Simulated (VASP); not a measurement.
Here is the system:

```
CELL_PARAMETERS angstrom
      0.00000     3.03600     3.03600
      3.03600     0.00000     3.03600
      3.03600     3.03600     0.00000
ATOMIC_POSITIONS crystal
  Hg 0.00000 0.00000 0.00000
  Se 0.25000 0.25000 0.25000
```

The numbers are results of r2SCAN+rVV10, VASP's PBE PAW potentials (set 64) (plane waves; VASP), not measurements. Numerical set-up: 400 eV cut-off, 7×7×7 Γ-centred mesh, Gaussian smearing of 0.050 eV, potentials Hg Se.

Energy and stress use the plane-wave basis of the starting cell.

### Question
The ions, cell shape and volume are relaxed. Give the cell that the relaxation ends in.

### Answer

```
CELL_PARAMETERS angstrom
      0.00000     3.07939     3.07939
      3.07939     0.00000     3.07939
      3.07939     3.07939     0.00000
ATOMIC_POSITIONS crystal
  Hg 0.00000 0.00000 0.00000
  Se 0.25000 0.25000 0.25000
```
Space group F-43m (216), at a tolerance of 0.03 Å.

### Question
How do energy and volume change from the first to the last step?

### Answer
The energy (σ→0) changes by -9.3 meV/atom and the volume by +4.3 %, in 3 ionic steps.

The structure comes from a measured HgSe entry (F-43m) of the Crystallography Open Database, whose conditions weren't checked. This run relaxes it. Symmetry was kept, so distortions that lower it aren't found.
